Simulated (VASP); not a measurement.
# TmAs (Pm-3m) in VASP: further runs

TmAs is run at these levels: PBE; tasks: single point, relaxation of cell and atoms.

Program: VASP 6.6.1. These are calculated values, not measurements. Logs are shortened: lines on timing, memory, paths and dates and some standing lists are left out, and cuts for length are marked.

## (1) The cell of the first run

It takes space group Pm-3m (No. 221, cubic). The conventional cell has a = 3.522 Å, b = 3.522 Å, c = 3.522 Å, α = 90.00°, β = 90.00°, γ = 90.00°. Within 4.0 Å of Tm (site symmetry m-3m) lie 8 As at 3.05 Å and 6 Tm at 3.52 Å. As (site symmetry m-3m) has 8 Tm at 3.05 Å and 6 As at 3.52 Å within 4.0 Å.

The cell was generated, and may not be a known phase.

## (2) Single point, PBE

INCAR reads:

```
SYSTEM = TmAs
PREC = Accurate
ENCUT = 600
EDIFF = 1E-6
ISMEAR = 0
SIGMA = 0.1
LREAL = .FALSE.
LASPH = .TRUE.
NELM = 200
ALGO = Normal
ISIF = 2
LWAVE = .FALSE.
LCHARG = .TRUE.
GGA = PE
LELF = .TRUE.
LVHAR = .TRUE.
NBANDS = 21
GGA_COMPAT = .FALSE.
LMAXMIX = 6
```

KPOINTS reads:

```
regular mesh
0
G
  16 16 16
  0 0 0
```

POSCAR reads:

```
TmAs
1.0
    3.5220984888      0.0000000000      0.0000000000
    0.0000000000      3.5220984888      0.0000000000
    0.0000000000      0.0000000000      3.5220984888
Tm As
1 1
Direct
    0.5000000000      0.5000000000      0.5000000000
    0.0000000000      0.0000000000      0.0000000000
```

Potentials or basis: VASP PAW PBE potentials, release 64 (Tm, As).

Command:

```sh
> cat potpaw_PBE.64/Tm/POTCAR potpaw_PBE.64/As/POTCAR > POTCAR
> mpirun -np 1 vasp_std > vasp.out
```

OUTCAR:

```text
SYSTEM = TmAs
   PREC = Accurate
   ENCUT = 600
   EDIFF = 1E-6
   ISMEAR = 0
   LREAL = .FALSE.
   LASPH = .TRUE.
   NELM = 200
   ISIF = 2
   GGA = PE

 ion  position               nearest neighbor table
   1  0.500  0.500  0.500-   2 3.05   2 3.05   2 3.05   2 3.05   2 3.05   2 3.05   2 3.05   2 3.05

   2  0.000  0.000  0.000-   1 3.05   1 3.05   1 3.05   1 3.05   1 3.05   1 3.05   1 3.05   1 3.05

  LATTYP: Found a simple cubic cell.
 ALAT       =     3.5220984888

  Lattice vectors:

 A1 = (   3.5220984888,   0.0000000000,   0.0000000000)
 A2 = (   0.0000000000,   3.5220984888,   0.0000000000)
 A3 = (   0.0000000000,   0.0000000000,   3.5220984888)

Analysis of symmetry for initial positions (statically):
=====================================================================
 Subroutine PRICEL returns:
 Original cell was already a primitive cell.

 Routine SETGRP: Setting up the symmetry group for a
 simple cubic supercell.

 Subroutine GETGRP returns: Found 48 space group operations
 (whereof 48 operations were pure point group operations)
 out of a pool of 48 trial point group operations.

The static configuration has the point symmetry O_h .

Analysis of symmetry for dynamics (positions and initial velocities):
=====================================================================
 Subroutine PRICEL returns:
 Original cell was already a primitive cell.

 Routine SETGRP: Setting up the symmetry group for a
 simple cubic supercell.

 Subroutine GETGRP returns: Found 48 space group operations
 (whereof 48 operations were pure point group operations)
 out of a pool of 48 trial point group operations.

The dynamic configuration has the point symmetry O_h .

 Subroutine INISYM returns: Found 48 space group operations
 (whereof 48 operations are pure point group operations),
 and found     1 'primitive' translations

----------------------------------------------------------------------------------------

                                     Primitive cell

  volume of cell :      43.6923

  direct lattice vectors                    reciprocal lattice vectors
     3.522098489  0.000000000  0.000000000     0.283921646  0.000000000  0.000000000
     0.000000000  3.522098489  0.000000000     0.000000000  0.283921646  0.000000000
     0.000000000  0.000000000  3.522098489     0.000000000  0.000000000  0.283921646

  length of vectors
     3.522098489  3.522098489  3.522098489     0.283921646  0.283921646  0.283921646

  position of ions in fractional coordinates (direct lattice)
     0.500000000  0.500000000  0.500000000
     0.000000000  0.000000000  0.000000000

  ion indices of the primitive-cell ions
   primitive index   ion index
                 1           1
                 2           2

----------------------------------------------------------------------------------------

 KPOINTS: regular mesh

Automatic generation of k-mesh.
 Grid dimensions read from file:
 generate k-points for:   16   16   16

 Generating k-lattice:

  Cartesian coordinates                     Fractional coordinates (reciprocal lattice)
     0.017745103  0.000000000  0.000000000     0.062500000  0.000000000  0.000000000
     0.000000000  0.017745103  0.000000000     0.000000000  0.062500000  0.000000000
     0.000000000  0.000000000  0.017745103     0.000000000  0.000000000  0.062500000

  Length of vectors
     0.017745103  0.017745103  0.017745103

  Shift w.r.t. Gamma in fractional coordinates (k-lattice)
     0.000000000  0.000000000  0.000000000

 Subroutine IBZKPT returns following result:
 ===========================================

 Found    165 irreducible k-points:

 Following reciprocal coordinates:
            Coordinates               Weight
  0.000000  0.000000  0.000000      1.000000
  0.062500  0.000000  0.000000      6.000000
  0.125000  0.000000  0.000000      6.000000
  0.187500  0.000000  0.000000      6.000000
  0.250000  0.000000  0.000000      6.000000
  0.312500  0.000000  0.000000      6.000000
[... 16 lines left out ...]
  0.437500  0.125000  0.000000     24.000000
  0.500000  0.125000  0.000000     12.000000
 [... further k-points ...]
   k-points           NKPTS =    165   k-points in BZ     NKDIM =    165   number of bands    NBANDS=     21
   number of dos      NEDOS =    301   number of ions     NIONS =      2
   total plane-waves  NPLWV =  21952
   dimension x,y,z NGX =    28 NGY =   28 NGZ =   28
   dimension x,y,z NGXF=    56 NGYF=   56 NGZF=   56
   ions per type =               1   1
   NGX,Y,Z   is equivalent  to a cutoff of  13.22, 13.22, 13.22 a.u.
   NGXF,Y,Z  is equivalent  to a cutoff of  26.43, 26.43, 26.43 a.u.
 SYSTEM =  TmAs
   PREC   = accura    normal or accurate (medium, high low for compatibility)
   ISTART =      0    job   : 0-new  1-cont  2-samecut
   ICHARG =      2    charge: 1-file 2-atom 10-const
   ISPIN  =      1    spin polarized calculation?
   LNONCOLLINEAR =      F non collinear calculations
   LSORBIT =      F    spin-orbit coupling
   LASPH  =      T    aspherical Exc in radial PAW
   ENCUT  =  600.0 eV  44.10 Ry    6.64 a.u.   7.03  7.03  7.03*2*pi/ulx,y,z
   NELM   =    200;   NELMIN=  2; NELMDL= -5     # of ELM steps
   EDIFF  = 0.1E-05   stopping-criterion for ELM
   LREAL  =      F    real-space projection
   EDIFFG = 0.1E-04   stopping-criterion for IOM
   NSW    =      0    number of steps for IOM
   IBRION =     -1    ionic relax: 0-MD 1-quasi-New 2-CG
   NFREE  =      0    steps in history (QN), initial steepest desc. (CG)
   ISIF   =      2    stress and relaxation
   ISYM   =      2    0-nonsym 1-usesym 2-fastsym
   POTIM  = 0.5000    time-step for ionic-motion
   TEBEG  =    0.0;   TEEND  =   0.0 temperature during run
   PSTRESS=    0.0 pullay stress
   NELECT =      28.0000    total number of electrons
   NUPDOWN=      -1.0000    fix difference up-down
   EMIN   =  10.00;   EMAX   =-10.00  energy-range for DOS
   EFERMI =   0.00;   METHOD = LEGACY
   ISMEAR =     0;   SIGMA  =   0.10  broadening in eV -4-tet -1-fermi 0-gaus
   EFERMI_NEDOS =   21; number of points for ismear=-14 and -15
   IALGO  =     38    algorithm
   IMIX   =      4    mixing-type and parameters
     AMIX     =   0.40;   BMIX     =  1.00
     AMIX_MAG =   1.60;   BMIX_MAG =  1.00
  volume/ion in A,a.u.               =      21.85       147.42
  Fermi-wavevector in a.u.,A,eV,Ry     =   1.411430  2.667216 27.104637  1.992135
  Thomas-Fermi vector in A             =   2.533282
   LORBIT       =      0    0 simple, 1 ext, 2 COOP (PROOUT), +10 PAW based schemes
   GGA     = PE    functional components
   LHFCALC =     F    Hartree Fock is set to
   AEXX    =    0.0000 exact exchange contribution
   IVDW    =     0    specifies the selected vdW correction
   LEPSILON=     F    determine dielectric tensor
   LRPA    =     F    only Hartree local field effects (RPA)
 non-spin polarized calculation
 Gauss-broadening in eV      SIGMA  =   0.10
  energy-cutoff  :      600.00
  volume of cell :       43.69
 maximum number of plane-waves:      1472
   NGX = 15   NGY = 15   NGZ = 15

 number of electron      28.0000022 magnetization

 Free energy of the ion-electron system (eV)
  ---------------------------------------------------
  ext. energy  EPLUGINS =         0.00000000
  ---------------------------------------------------
  free energy    TOTEN  =       -10.41801770 eV

  energy without entropy =      -10.36218802  energy(sigma->0) =      -10.39010286

 E-fermi :   4.2721     XC(G=0): -10.9644

 val. band max:        4.2696287774   @ k =   0.5000   0.1250   0.0000
 cond. band min:       4.2740578075   @ k =   0.3125   0.1875   0.1875
 fundamental gap:      0.0044290301
 Fermi energy:         4.2721000643

 k-point     1 :       0.0000    0.0000    0.0000
  band No.  band energies     occupation
      1     -45.4011      2.00000
      2     -18.6428      2.00000
      3     -18.6428      2.00000
      4     -18.6428      2.00000
      5      -7.5993      2.00000
      6       3.7616      2.00000
[... 13 lines left out ...]
     20      10.0502      0.00000
     21      10.0502      0.00000

 k-point     2 :       0.0625    0.0000    0.0000
  band No.  band energies     occupation
      1     -45.4006      2.00000
      2     -18.6584      2.00000
      3     -18.6413      2.00000
      4     -18.6413      2.00000
      5      -7.5533      2.00000
      6       3.5228      2.00000
[... 13 lines left out ...]
     20      10.0935      0.00000
     21      10.0935      0.00000

 k-point     3 :       0.1250    0.0000    0.0000
  band No.  band energies     occupation
      1     -45.3991      2.00000
      2     -18.7026      2.00000
      3     -18.6371      2.00000
      4     -18.6371      2.00000
      5      -7.4187      2.00000
      6       2.7857      2.00000
[... 13 lines left out ...]
     20      10.2232      0.00000
     21      10.2232      0.00000

 k-point     4 :       0.1875    0.0000    0.0000
  band No.  band energies     occupation
      1     -45.3968      2.00000
      2     -18.7677      2.00000
      3     -18.6308      2.00000
      4     -18.6308      2.00000
      5      -7.2058      2.00000
      6       1.8735      2.00000
[... 13 lines left out ...]
     20      10.4388      0.00000
     21      10.4388      0.00000

 k-point     5 :       0.2500    0.0000    0.0000
  band No.  band energies     occupation
      1     -45.3940      2.00000
      2     -18.8432      2.00000
      3     -18.6233      2.00000
      4     -18.6233      2.00000
      5      -6.9324      2.00000
      6       0.9728      2.00000
[... 13 lines left out ...]
     20      10.7390      0.00000
     21      10.7390      0.00000
[... 382 lines left out ...]
     20      11.6501      0.00000
     21      12.4333      0.00000

 k-point    22 :       0.3750    0.1250    0.0000
  band No.  band energies     occupation
      1     -45.3869      2.00000
      2     -18.9683      2.00000
      3     -18.6635      2.00000
      4     -18.6048      2.00000
      5      -6.2600      2.00000
      6      -0.3052      2.00000
[... 13 lines left out ...]
     20      11.6862      0.00000
     21      11.9147      0.00000

 k-point    23 :       0.4375    0.1250    0.0000
  band No.  band energies     occupation
      1     -45.3854      2.00000
      2     -19.0083      2.00000
      3     -18.6586      2.00000
      4     -18.6006      2.00000
      5      -6.0605      2.00000
      6      -0.7191      2.00000
[... 13 lines left out ...]
     20      11.5738      0.00000
     21      11.6347      0.00000

 k-point    24 :       0.5000    0.1250    0.0000
  band No.  band energies     occupation
      1     -45.3849      2.00000
      2     -19.0223      2.00000
      3     -18.6569      2.00000
      4     -18.5992      2.00000
      5      -5.9850      2.00000
      6      -0.8663      2.00000
[... 13 lines left out ...]
     20      11.4528      0.00000
     21      11.5961      0.00000

 [... further k-points ...]

------------------------ aborting loop because EDIFF is reached ----------------------------------------

  FORCE on cell =-STRESS in cart. coord.  units (eV):
  Direction    XX          YY          ZZ          XY          YZ          ZX
  --------------------------------------------------------------------------------------
  -------------------------------------------------------------------------------------
  Total        0.5309903      0.5309903      0.5309903     -0.0000000      0.0000000      0.0000000
  in kB       19.4711977     19.4711977     19.4711977     -0.0000000      0.0000000      0.0000000
  external PRESSURE =      19.4711977 kB  Pullay stress =       0.0000000 kB

 VOLUME and BASIS-vectors are now :
 -----------------------------------------------------------------------------
  energy-cutoff  :      600.00
  volume of cell :       43.69
      direct lattice vectors                 reciprocal lattice vectors
     3.522098489  0.000000000  0.000000000     0.283921646  0.000000000  0.000000000
     0.000000000  3.522098489  0.000000000     0.000000000  0.283921646  0.000000000
     0.000000000  0.000000000  3.522098489     0.000000000  0.000000000  0.283921646

 POSITION                                       TOTAL-FORCE (eV/Angst)
 -----------------------------------------------------------------------------------
      1.76105      1.76105      1.76105         0.000000      0.000000      0.000000
      0.00000      0.00000      0.00000         0.000000      0.000000      0.000000
 -----------------------------------------------------------------------------------
    total drift:                                0.000000      0.000000      0.000000

  FREE ENERGIE OF THE ION-ELECTRON SYSTEM (eV)
  ---------------------------------------------------
  free  energy   TOTEN  =       -10.4180177035 eV

  energy  without entropy=      -10.3621880232  energy(sigma->0) =      -10.39010286
```

Wall time 3.5 min (1 thread of Intel Xeon (Emerald Rapids), shared host); peak memory 0.34 GiB.

What came out:

```
Free energy            : -10.4180 eV
Pressure               : 1.9 GPa
Band gap on the k mesh : zero (bands 14 and 15 overlap by 0.76 eV)
```

Caveat: spin-orbit coupling is left out, which moves the levels of the heavy elements; semilocal functionals describe open f shells poorly, which spoils levels, moments and volumes. Spin polarisation is off, so any magnetic state and its effect on volume and gap are missing.

## (3) Relaxation of cell and atoms, PBE

This run uses another cell than the first one, of 27.59 Å³/atom.

INCAR reads:

```
SYSTEM = TmAs
PREC = Accurate
ENCUT = 600
EDIFF = 1E-7
ISMEAR = 0
SIGMA = 0.1
LREAL = .FALSE.
LASPH = .TRUE.
NELM = 200
ALGO = Normal
ISIF = 3
LWAVE = .FALSE.
LCHARG = .FALSE.
GGA = PE
IBRION = 2
NSW = 90
EDIFFG = -0.04
GGA_COMPAT = .FALSE.
NELMIN = 4
LMAXMIX = 6
```

KPOINTS reads:

```
regular mesh
0
G
  4 4 4
  0 0 0
```

POSCAR reads:

```
TmAs
1.0
    3.8072499100      0.0000000000      0.0000000000
    0.0000000000      3.8072499100      0.0000000000
    0.0000000000      0.0000000000      3.8072499100
Tm As
1 1
Direct
    0.5000000000      0.5000000000      0.5000000000
    0.0000000000      0.0000000000      0.0000000000
```

Potentials or basis: VASP PAW PBE potentials, release 64 (Tm, As).

Command:

```sh
> cat potpaw_PBE.64/Tm/POTCAR potpaw_PBE.64/As/POTCAR > POTCAR
> mpirun -np 1 vasp_std > vasp.out
```

OUTCAR:

```text
SYSTEM = TmAs
   PREC = Accurate
   ENCUT = 600
   EDIFF = 1E-7
   ISMEAR = 0
   LREAL = .FALSE.
   LASPH = .TRUE.
   NELM = 200
   ISIF = 3
   GGA = PE
   IBRION = 2
   NSW = 90
   EDIFFG = -0.04
   NELMIN = 4

 ion  position               nearest neighbor table
   1  0.500  0.500  0.500-   2 3.30   2 3.30   2 3.30   2 3.30   2 3.30   2 3.30   2 3.30   2 3.30

   2  0.000  0.000  0.000-   1 3.30   1 3.30   1 3.30   1 3.30   1 3.30   1 3.30   1 3.30   1 3.30

  LATTYP: Found a simple cubic cell.
 ALAT       =     3.8072499100

  Lattice vectors:

 A1 = (   3.8072499100,   0.0000000000,   0.0000000000)
 A2 = (   0.0000000000,   3.8072499100,   0.0000000000)
 A3 = (   0.0000000000,   0.0000000000,   3.8072499100)

Analysis of symmetry for initial positions (statically):
=====================================================================
 Subroutine PRICEL returns:
 Original cell was already a primitive cell.

 Routine SETGRP: Setting up the symmetry group for a
 simple cubic supercell.

 Subroutine GETGRP returns: Found 48 space group operations
 (whereof 48 operations were pure point group operations)
 out of a pool of 48 trial point group operations.

The static configuration has the point symmetry O_h .

Analysis of symmetry for dynamics (positions and initial velocities):
=====================================================================
 Subroutine PRICEL returns:
 Original cell was already a primitive cell.

[... 126 lines left out ...]
  energy-cutoff  :      600.00
  volume of cell :       55.19
 maximum number of plane-waves:      1856
   NGX = 15   NGY = 15   NGZ = 15

--------------------------------------- Ionic step        1  -------------------------------------------

 number of electron      28.0000002 magnetization

 Free energy of the ion-electron system (eV)
  ---------------------------------------------------
  ext. energy  EPLUGINS =         0.00000000
  ---------------------------------------------------
  free energy    TOTEN  =       -10.21024198 eV

  energy without entropy =      -10.11662249  energy(sigma->0) =      -10.16343224

 E-fermi :   2.8567     XC(G=0):  -9.8480

 val. band max:        2.8250840153   @ k =   0.5000   0.2500   0.2500
 cond. band min:       2.8719484730   @ k =   0.5000   0.5000   0.0000
 fundamental gap:      0.0468644577
 Fermi energy:         2.8567246734

 k-point     1 :       0.0000    0.0000    0.0000
  band No.  band energies     occupation
      1     -47.0484      2.00000
      2     -20.3615      2.00000
      3     -20.3615      2.00000
      4     -20.3615      2.00000
      5      -8.0876      2.00000
      6       2.4088      2.00000
[... 270 lines left out ...]
--------------------------------------- Ionic step        3  -------------------------------------------

 number of electron      28.0000008 magnetization

 Free energy of the ion-electron system (eV)
  ---------------------------------------------------
  ext. energy  EPLUGINS =         0.00000000
  ---------------------------------------------------
  free energy    TOTEN  =       -10.49009449 eV

  energy without entropy =      -10.41301336  energy(sigma->0) =      -10.45155392

 E-fermi :   4.0464     XC(G=0): -10.7554

 val. band max:        4.0223855928   @ k =   0.5000   0.5000   0.2500
 cond. band min:       4.0706776089   @ k =   0.5000   0.2500   0.2500
 fundamental gap:      0.0482920161
 Fermi energy:         4.0464193497

 k-point     1 :       0.0000    0.0000    0.0000
  band No.  band energies     occupation
      1     -45.6713      2.00000
      2     -18.9342      2.00000
      3     -18.9342      2.00000
      4     -18.9342      2.00000
      5      -7.7149      2.00000
      6       3.5340      2.00000
[... 228 lines left out ...]
  FREE ENERGIE OF THE ION-ELECTRON SYSTEM (eV)
  ---------------------------------------------------
  free  energy   TOTEN  =       -10.4900944881 eV

  energy  without entropy=      -10.4130133609  energy(sigma->0) =      -10.45155392

 reached required accuracy - stopping structural energy minimisation
```

OSZICAR:

```text
N       E                     dE             d eps       ncg     rms          rms(c)
DAV:   1     0.173954375936E+03    0.17395E+03   -0.11778E+04   460   0.101E+04
DAV:   2     0.213268155539E+02   -0.15263E+03   -0.14801E+03   508   0.650E+02
DAV:   3    -0.687077235711E+01   -0.28198E+02   -0.27710E+02   586   0.172E+02
[... 106 lines left out ...]
DAV:  33    -0.104900949920E+02    0.18687E-05   -0.42746E-06   684   0.267E-02    0.124E-01
DAV:  34    -0.104900949473E+02    0.44712E-07   -0.11880E-06   482   0.649E-03    0.745E-02
DAV:  35    -0.104900946308E+02    0.31653E-06   -0.45970E-07   454   0.121E-02    0.319E-02
DAV:  36    -0.104900945008E+02    0.12997E-06   -0.10792E-07   300   0.528E-03    0.110E-02
DAV:  37    -0.104900944881E+02    0.12708E-07   -0.58888E-08   212   0.353E-03
   3 F= -.10490094E+02 E0= -.10451554E+02  d E =-.279853E+00
```

It took 2.3 min on 1 thread of Intel Xeon (Emerald Rapids), shared host; peak memory 0.19 GiB.

What came out:

```yaml
Free_energy: -10.4901 eV
Relaxed_volume: 22.80 Å³/atom
Relaxed_cell: a = 3.573 Å, b = 3.573 Å, c = 3.573 Å, α = 90.00°, β = 90.00°, γ = 90.00°
Space_group_after_relaxing_to_0.1_Å: Pm-3m (No. 221)
Energy_gained_by_relaxing: 139.9 meV/atom
Ionic_steps: 3
Pressure_after_relaxing: -0.2 GPa
Band_gap_on_the_k_mesh: zero (bands 14 and 15 overlap by 0.48 eV)
```

Step by step:
| step | energy change (eV) | largest force (eV/Å) | pressure (GPa) | volume (Å³) |
| --- | --- | --- | --- | --- |
| 1 | 0.0000 | 0.0000 | -7.79 | 55.19 |
| 2 | -0.2796 | 0.0000 | 0.66 | 45.15 |
| 3 | -0.2799 | 0.0000 | -0.17 | 45.60 |

Final structure:
```
Tm As
1.0
     3.57251    0.00000    0.00000
     0.00000    3.57251    0.00000
     0.00000    0.00000    3.57251
Tm As
1 1
Direct
  0.50000 0.50000 0.50000
  0.00000 0.00000 0.00000
```

Caveat: the k points lie up to 0.44 Å⁻¹ apart in the final cell; the volume moved by over 15 % at a fixed basis, so the end points are rough; spin-orbit coupling is left out, which moves the levels of the heavy elements; semilocal functionals describe open f shells poorly, which spoils levels, moments and volumes. Spin polarisation is off, so any magnetic state and its effect on volume and gap are missing.

The gap in the log of VASP goes by the Fermi energy; the results here count the filled bands.